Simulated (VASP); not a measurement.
Data:

```
Mg3Sb2
1.0
    2.27902    -3.94737     0.00000
    2.27902     3.94737     0.00000
    0.00000     0.00000     7.17900
Mg Sb
3 2
Direct
  0.00000   0.00000   0.00000
  0.33333   0.66667   0.63293
  0.66667   0.33333   0.36707
  0.33333   0.66667   0.22389
  0.66667   0.33333   0.77611
```

Level of theory: PBEsol GGA, VASP's PBE PAW potentials (set 64) (plane waves; VASP 6.6.1). Settings: 480 eV cut-off, 8×8×4 Γ-centred mesh, Gaussian smearing of 0.050 eV, potentials Mg Sb.

Each row applies one change to this cell, which was relaxed at other settings and keeps the small stress of the first row; at a fixed cut-off the stress holds a Pulay part, so it need not integrate to ΔE exactly. Stress is in GPa, positive when the cell is compressed.

```
change                                            ΔE (meV/atom)         σxx         σyy         σzz  largest shear component, with its sign (GPa)  largest force (eV/Å)
------------------------------------------------  -------------  ----------  ----------  ----------  --------------------------------------------  --------------------
none                                                        0.0       -0.05       -0.05        0.02                                          0.00                 0.010
isotropic strain of +0.5 % with the ions relaxed            0.9       -0.74       -0.74       -0.59                                          0.00                 0.003
isotropic strain of -0.5 % with the ions relaxed            0.8        0.66        0.66        0.70                                          0.00                 0.000
isotropic strain of +1.0 % with the ions relaxed            3.3       -1.37       -1.37       -1.17                                          0.00                 0.005
isotropic strain of -1.0 % with the ions relaxed            3.2        1.43        1.43        1.42                                          0.00                 0.000
isotropic strain of +1.5 % with the ions relaxed     (withheld)  (withheld)  (withheld)  (withheld)                                    (withheld)            (withheld)
isotropic strain of -1.5 % with the ions relaxed            7.6        2.25        2.25        2.20                                          0.00                 0.000
isotropic strain of +2.0 % with the ions relaxed           12.6       -2.50       -2.50       -2.21                                          0.00                 0.001
isotropic strain of -2.0 % with the ions relaxed           13.8        3.13        3.13        3.02                                          0.00                 0.000
isotropic strain of +2.5 % with the ions relaxed           19.3       -3.01       -3.01       -2.66                                          0.00                 0.000
isotropic strain of -2.5 % with the ions relaxed           22.0        4.06        4.06        3.91                                          0.00                 0.001
isotropic strain of +3.0 % with the ions relaxed           27.3       -3.49       -3.49       -3.09                                          0.00                 0.001
isotropic strain of -3.0 % with the ions relaxed     (withheld)  (withheld)  (withheld)  (withheld)                                    (withheld)            (withheld)
```

### Question
Fill in the missing entries.

### Answer

- isotropic strain of -3.0 % with the ions relaxed, ΔE (meV/atom): 32.3
- isotropic strain of -3.0 % with the ions relaxed, σxx: 5.06
- isotropic strain of -3.0 % with the ions relaxed, σyy: 5.06
- isotropic strain of -3.0 % with the ions relaxed, σzz: 4.87
- isotropic strain of -3.0 % with the ions relaxed, largest shear component, with its sign (GPa): 0.00
- isotropic strain of -3.0 % with the ions relaxed, largest force (eV/Å): 0.000
- isotropic strain of +1.5 % with the ions relaxed, ΔE (meV/atom): 7.3
- isotropic strain of +1.5 % with the ions relaxed, σxx: -1.96
- isotropic strain of +1.5 % with the ions relaxed, σyy: -1.96
- isotropic strain of +1.5 % with the ions relaxed, σzz: -1.70
- isotropic strain of +1.5 % with the ions relaxed, largest shear component, with its sign (GPa): 0.00
- isotropic strain of +1.5 % with the ions relaxed, largest force (eV/Å): 0.005

The forces in the relaxed rows are only what was left when the relaxation stopped, below its threshold of 0.005 eV/Å; their exact values say nothing about the strain. Failed runs are left out, and for metals the shear rows, which the mesh's noise covers.

The compound is Mg3Sb2 in the a-la2o3 structure.
